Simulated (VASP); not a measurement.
# MgI2 (Fm-3m) in VASP: single point with PBE

Aim: the single point of MgI2 with PBE.

All numbers are computed with VASP 6.6.1; they aren't measurements. Logs are shortened: lines on timing, memory, paths and dates and some standing lists are left out, and cuts for length are marked.

## 1. The cell of the first run

The structure is cubic, space group Fm-3m (No. 225). Conventional cell: a = 7.491 Å, b = 7.491 Å, c = 7.491 Å, α = 90.00°, β = 90.00°, γ = 90.00°. Mg (site symmetry m-3m) is surrounded by 8 I at 3.24 Å. Around I (site symmetry -43m) lie 4 Mg at 3.24 Å.

The cell was built by a generator and needn't be a form met in nature.

## 2. Single point, PBE (strain hydro of -0.005)

File INCAR:

```
SYSTEM = MgI2
  PREC = Accurate
  ENCUT = 520
  EDIFF = 1E-6
  ISMEAR = 0
  SIGMA = 0.01
  LREAL = .FALSE.
  LASPH = .TRUE.
  NELM = 100
  ALGO = Normal
  ISIF = 2
  LWAVE = .FALSE.
  LCHARG = .FALSE.
  GGA = PE
  NBANDS = 15
```

File KPOINTS:

```
regular mesh
0
G
  6 6 6
  0 0 0
```

File POSCAR:

```
MgI2
1.0
    0.0000000000      3.7457184035      3.7457184035
    3.7457184035      0.0000000000      3.7457184035
    3.7457184035      3.7457184035      0.0000000000
Mg I
1 2
Direct
    0.0000000000      0.0000000000      0.0000000000
    0.2500000000      0.2500000000      0.2500000000
    0.7500000000      0.7500000000      0.7500000000
```

Potentials or basis: VASP PAW PBE potentials, release 64 (Mg, I).

Run with:

```bash
$ cat potpaw_PBE.64/Mg/POTCAR potpaw_PBE.64/I/POTCAR > POTCAR
$ mpirun -np 1 vasp_std > vasp.out
```

OUTCAR:

```text
SYSTEM = MgI2
   PREC = Accurate
   ENCUT = 520
   EDIFF = 1E-6
   ISMEAR = 0
   LREAL = .FALSE.
   LASPH = .TRUE.
   NELM = 100
   ISIF = 2
   GGA = PE

 ion  position               nearest neighbor table
   1  0.000  0.000  0.000-   3 3.24   3 3.24   3 3.24   2 3.24   3 3.24   2 3.24   2 3.24   2 3.24

   2  0.250  0.250  0.250-   1 3.24   1 3.24   1 3.24   1 3.24
   3  0.750  0.750  0.750-   1 3.24   1 3.24   1 3.24   1 3.24

  LATTYP: Found a face centered cubic cell.
 ALAT       =     7.4914368070

  Lattice vectors:

 A1 = (   0.0000000000,   3.7457184035,   3.7457184035)
 A2 = (   3.7457184035,   0.0000000000,   3.7457184035)
 A3 = (   3.7457184035,   3.7457184035,   0.0000000000)

Analysis of symmetry for initial positions (statically):
=====================================================================
 Subroutine PRICEL returns:
 Original cell was already a primitive cell.

 Routine SETGRP: Setting up the symmetry group for a
 face centered cubic supercell.

 Subroutine GETGRP returns: Found 48 space group operations
 (whereof 48 operations were pure point group operations)
 out of a pool of 48 trial point group operations.

The static configuration has the point symmetry O_h .

Analysis of symmetry for dynamics (positions and initial velocities):
=====================================================================
 Subroutine PRICEL returns:
 Original cell was already a primitive cell.

 Routine SETGRP: Setting up the symmetry group for a
 face centered cubic supercell.

 Subroutine GETGRP returns: Found 48 space group operations
 (whereof 48 operations were pure point group operations)
 out of a pool of 48 trial point group operations.

The dynamic configuration has the point symmetry O_h .

 Subroutine INISYM returns: Found 48 space group operations
 (whereof 48 operations are pure point group operations),
 and found     1 'primitive' translations

----------------------------------------------------------------------------------------

                                     Primitive cell

  volume of cell :     105.1079

  direct lattice vectors                    reciprocal lattice vectors
     0.000000000  3.745718404  3.745718404    -0.133485742  0.133485742  0.133485742
     3.745718404  0.000000000  3.745718404     0.133485742 -0.133485742  0.133485742
     3.745718404  3.745718404  0.000000000     0.133485742  0.133485742 -0.133485742

  length of vectors
     5.297245767  5.297245767  5.297245767     0.231204087  0.231204087  0.231204087

  position of ions in fractional coordinates (direct lattice)
     0.000000000  0.000000000  0.000000000
     0.250000000  0.250000000  0.250000000
     0.750000000  0.750000000  0.750000000

  ion indices of the primitive-cell ions
   primitive index   ion index
                 1           1
                 2           2
                 3           3

----------------------------------------------------------------------------------------

 KPOINTS: regular mesh

Automatic generation of k-mesh.
 Grid dimensions read from file:
 generate k-points for:    6    6    6

 Generating k-lattice:

  Cartesian coordinates                     Fractional coordinates (reciprocal lattice)
    -0.022247624  0.022247624  0.022247624     0.166666667  0.000000000  0.000000000
     0.022247624 -0.022247624  0.022247624     0.000000000  0.166666667  0.000000000
     0.022247624  0.022247624 -0.022247624     0.000000000  0.000000000  0.166666667

  Length of vectors
     0.038534015  0.038534015  0.038534015

  Shift w.r.t. Gamma in fractional coordinates (k-lattice)
     0.000000000  0.000000000  0.000000000

 Subroutine IBZKPT returns following result:
 ===========================================

 Found     16 irreducible k-points:

 Following reciprocal coordinates:
            Coordinates               Weight
  0.000000  0.000000  0.000000      1.000000
  0.166667  0.000000  0.000000      8.000000
  0.333333  0.000000  0.000000      8.000000
  0.500000  0.000000  0.000000      4.000000
  0.166667  0.166667  0.000000      6.000000
  0.333333  0.166667  0.000000     24.000000
[... 8 lines left out ...]
 -0.333333  0.333333  0.166667     24.000000
 -0.333333  0.500000  0.166667     12.000000
   k-points           NKPTS =     16   k-points in BZ     NKDIM =     16   number of bands    NBANDS=     15
   number of dos      NEDOS =    301   number of ions     NIONS =      3
   total plane-waves  NPLWV =  64000
   dimension x,y,z NGX =    40 NGY =   40 NGZ =   40
   dimension x,y,z NGXF=    80 NGYF=   80 NGZF=   80
   ions per type =               1   2
   NGX,Y,Z   is equivalent  to a cutoff of  12.55, 12.55, 12.55 a.u.
   NGXF,Y,Z  is equivalent  to a cutoff of  25.11, 25.11, 25.11 a.u.
 SYSTEM =  MgI2
   PREC   = accura    normal or accurate (medium, high low for compatibility)
   ISTART =      0    job   : 0-new  1-cont  2-samecut
   ICHARG =      2    charge: 1-file 2-atom 10-const
   ISPIN  =      1    spin polarized calculation?
   LNONCOLLINEAR =      F non collinear calculations
   LSORBIT =      F    spin-orbit coupling
   LASPH  =      T    aspherical Exc in radial PAW
   ENCUT  =  520.0 eV  38.22 Ry    6.18 a.u.   9.85  9.85  9.85*2*pi/ulx,y,z
   NELM   =    100;   NELMIN=  2; NELMDL= -5     # of ELM steps
   EDIFF  = 0.1E-05   stopping-criterion for ELM
   LREAL  =      F    real-space projection
   EDIFFG = 0.1E-04   stopping-criterion for IOM
   NSW    =      0    number of steps for IOM
   IBRION =     -1    ionic relax: 0-MD 1-quasi-New 2-CG
   NFREE  =      0    steps in history (QN), initial steepest desc. (CG)
   ISIF   =      2    stress and relaxation
   ISYM   =      2    0-nonsym 1-usesym 2-fastsym
   POTIM  = 0.5000    time-step for ionic-motion
   TEBEG  =    0.0;   TEEND  =   0.0 temperature during run
   PSTRESS=    0.0 pullay stress
   NELECT =      16.0000    total number of electrons
   NUPDOWN=      -1.0000    fix difference up-down
   EMIN   =  10.00;   EMAX   =-10.00  energy-range for DOS
   EFERMI =   0.00;   METHOD = LEGACY
   ISMEAR =     0;   SIGMA  =   0.01  broadening in eV -4-tet -1-fermi 0-gaus
   EFERMI_NEDOS =   21; number of points for ismear=-14 and -15
   IALGO  =     38    algorithm
   IMIX   =      4    mixing-type and parameters
     AMIX     =   0.40;   BMIX     =  1.00
     AMIX_MAG =   1.60;   BMIX_MAG =  1.00
  volume/ion in A,a.u.               =      35.04       236.43
  Fermi-wavevector in a.u.,A,eV,Ry     =   0.874117  1.651842 10.395953  0.764081
  Thomas-Fermi vector in A             =   1.993603
   LORBIT       =      0    0 simple, 1 ext, 2 COOP (PROOUT), +10 PAW based schemes
   GGA     = PE    functional components
   LHFCALC =     F    Hartree Fock is set to
   AEXX    =    0.0000 exact exchange contribution
   IVDW    =     0    specifies the selected vdW correction
   LEPSILON=     F    determine dielectric tensor
   LRPA    =     F    only Hartree local field effects (RPA)
 non-spin polarized calculation
 Gauss-broadening in eV      SIGMA  =   0.01
  energy-cutoff  :      520.00
  volume of cell :      105.11
 maximum number of plane-waves:      2874
   NGX = 19   NGY = 19   NGZ = 19

 number of electron      16.0000000 magnetization

 Free energy of the ion-electron system (eV)
  ---------------------------------------------------
  ext. energy  EPLUGINS =         0.00000000
  ---------------------------------------------------
  free energy    TOTEN  =        -6.40057928 eV

  energy without entropy =       -6.40057928  energy(sigma->0) =       -6.40057928

 E-fermi :   3.3924     XC(G=0):  -8.1512

 val. band max:        3.3476332003   @ k =   0.5000   0.5000   0.0000
 cond. band min:       3.9444744025   @ k =   0.0000   0.0000   0.0000
 fundamental gap:      0.5968412022
 Fermi energy:         3.3923987088

 k-point     1 :       0.0000    0.0000    0.0000
  band No.  band energies     occupation
      1      -9.6367      2.00000
      2      -8.0430      2.00000
      3       0.3516      2.00000
      4       0.3516      2.00000
      5       0.3516      2.00000
      6       2.2214      2.00000
      7       2.2214      2.00000
      8       2.2214      2.00000
      9       3.9445      0.00000
     10       6.4326      0.00000
     11       6.4326      0.00000
     12       6.4326      0.00000
     13       8.4992      0.00000
     14       8.4992      0.00000
     15       9.9077      0.00000

 k-point     2 :       0.1667    0.0000    0.0000
  band No.  band energies     occupation
      1      -9.5359      2.00000
      2      -8.1554      2.00000
      3       0.2892      2.00000
      4       0.4007      2.00000
      5       0.4007      2.00000
      6       1.5524      2.00000
      7       1.9739      2.00000
      8       1.9739      2.00000
      9       4.8100      0.00000
     10       6.7096      0.00000
     11       6.7337      0.00000
     12       6.7337      0.00000
     13       9.0566      0.00000
     14       9.0566      0.00000
     15      10.6400      0.00000

 k-point     3 :       0.3333    0.0000    0.0000
  band No.  band energies     occupation
      1      -9.2557      2.00000
      2      -8.4583      2.00000
      3       0.0718      2.00000
      4       0.5706      2.00000
      5       0.5706      2.00000
      6       0.9426      2.00000
      7       1.4543      2.00000
      8       1.4543      2.00000
      9       5.6648      0.00000
     10       7.5878      0.00000
     11       7.5878      0.00000
     12       8.0930      0.00000
     13      10.1867      0.00000
     14      10.1867      0.00000
     15      10.8774      0.00000

 k-point     4 :       0.5000    0.0000    0.0000
  band No.  band energies     occupation
      1      -8.8698      2.00000
      2      -8.8556      2.00000
      3      -0.0813      2.00000
      4       0.7827      2.00000
      5       0.8101      2.00000
      6       0.8101      2.00000
      7       1.0580      2.00000
      8       1.0580      2.00000
      9       6.0212      0.00000
     10       8.4126      0.00000
     11       8.4126      0.00000
     12       9.3133      0.00000
     13       9.9497      0.00000
     14       9.9497      0.00000
     15      10.4018      0.00000
[... 163 lines left out ...]
 k-point    14 :       0.5000    0.3333    0.1667
  band No.  band energies     occupation
      1      -9.0976      2.00000
      2      -8.5651      2.00000
      3      -0.8856      2.00000
      4      -0.3839      2.00000
      5       0.3368      2.00000
      6       1.4899      2.00000
      7       2.1936      2.00000
      8       2.8115      2.00000
      9       5.1554      0.00000
     10       7.5533      0.00000
     11       8.3622      0.00000
     12       9.0976      0.00000
     13       9.3832      0.00000
     14      10.6445      0.00000
     15      11.6802      0.00000

 k-point    15 :      -0.3333    0.3333    0.1667
  band No.  band energies     occupation
      1      -8.8270      2.00000
      2      -8.8233      2.00000
      3      -1.1436      2.00000
      4      -0.5606      2.00000
      5       0.8418      2.00000
      6       0.8617      2.00000
      7       2.6389      2.00000
      8       2.7961      2.00000
      9       5.4097      0.00000
     10       7.6981      0.00000
     11       8.6994      0.00000
     12       8.9888      0.00000
     13       9.8467      0.00000
     14      10.7937      0.00000
     15      11.5375      0.00000

 k-point    16 :      -0.3333    0.5000    0.1667
  band No.  band energies     occupation
      1      -8.9375      2.00000
      2      -8.6784      2.00000
      3      -1.4164      2.00000
      4      -0.6765      2.00000
      5       0.1795      2.00000
      6       1.7186      2.00000
      7       2.9441      2.00000
      8       3.2235      2.00000
      9       4.9693      0.00000
     10       7.9279      0.00000
     11       8.2620      0.00000
     12       9.2114      0.00000
     13      10.7988      0.00000
     14      10.9272      0.00000
     15      11.1026      0.00000

------------------------ aborting loop because EDIFF is reached ----------------------------------------

  FORCE on cell =-STRESS in cart. coord.  units (eV):
  Direction    XX          YY          ZZ          XY          YZ          ZX
  --------------------------------------------------------------------------------------
  -------------------------------------------------------------------------------------
  Total        0.2651040      0.2651040      0.2651040      0.0000000      0.0000000      0.0000000
  in kB        4.0410248      4.0410248      4.0410248      0.0000000      0.0000000      0.0000000
  external PRESSURE =       4.0410248 kB  Pullay stress =       0.0000000 kB

 VOLUME and BASIS-vectors are now :
 -----------------------------------------------------------------------------
  energy-cutoff  :      520.00
  volume of cell :      105.11
      direct lattice vectors                 reciprocal lattice vectors
     0.000000000  3.745718404  3.745718404    -0.133485742  0.133485742  0.133485742
     3.745718404  0.000000000  3.745718404     0.133485742 -0.133485742  0.133485742
     3.745718404  3.745718404  0.000000000     0.133485742  0.133485742 -0.133485742

 POSITION                                       TOTAL-FORCE (eV/Angst)
 -----------------------------------------------------------------------------------
      0.00000      0.00000      0.00000        -0.000000      0.000000     -0.000000
      1.87286      1.87286      1.87286        -0.000000     -0.000000     -0.000000
      5.61858      5.61858      5.61858         0.000000      0.000000      0.000000
 -----------------------------------------------------------------------------------
    total drift:                                0.000000     -0.000000      0.000000

  FREE ENERGIE OF THE ION-ELECTRON SYSTEM (eV)
  ---------------------------------------------------
  free  energy   TOTEN  =        -6.4005792782 eV

  energy  without entropy=       -6.4005792782  energy(sigma->0) =       -6.40057928
```

It took 16 s on 1 thread of AMD EPYC 9R45 (Zen 5), shared host; peak memory 0.21 GiB.

Results:

```yaml
Free_energy: -6.4006 eV
Pressure: 0.4 GPa
Band_gap_on_the_k_mesh: 0.60 eV, indirect (least direct gap 1.04 eV)
```

Levels at points of the mesh, in eV from the valence-band top:
```csv
k point,band 4,band 5,band 6,band 7,band 8,band 9,band 10,band 11,band 12,band 13
"(0.00, 0.00, 0.00)",-3.00,-3.00,-1.13,-1.13,-1.13,0.60,3.08,3.08,3.08,5.15
"(0.50, 0.00, 0.00)",-2.56,-2.54,-2.54,-2.29,-2.29,2.67,5.06,5.06,5.97,6.60
"(0.50, 0.50, 0.00)",-3.80,-3.80,-0.51,-0.51,0.00,1.04,4.09,6.43,6.43,6.49
```

Caveat: spin-orbit coupling is left out, which moves the levels of the heavy elements.
